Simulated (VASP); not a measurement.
```yaml
crystal:
  lattice:
    - [0.00000, 2.17841, 2.17841]
    - [2.17841, 0.00000, 2.17841]
    - [2.17841, 2.17841, 0.00000]
  atoms:
    - { symbol: Ta, position: [0.00000, 0.00000, 0.00000] }
    - { symbol: C, position: [0.50000, 0.50000, 0.50000] }
```

Method: MS2 meta-GGA, VASP's PBE PAW potentials (set 64) (plane waves; VASP). Settings: 520 eV cut-off, 14×14×14 Γ-centred mesh, first-order Methfessel-Paxton smearing of 0.10 eV, potentials Ta_pv C.

Task: Give the stress tensor in GPa (positive for a compressed cell).

Result: 
```
24.36   0.00   0.00
 0.00  24.36   0.00
 0.00   0.00  24.36
```
The pressure is its mean diagonal, 24.36 GPa.

The compound is TaC in the rock salt structure. This cell is one point of a volume scan, at 0.94 of the reference volume. The electron count is odd and the run is not spin-polarised, which forces a metal.
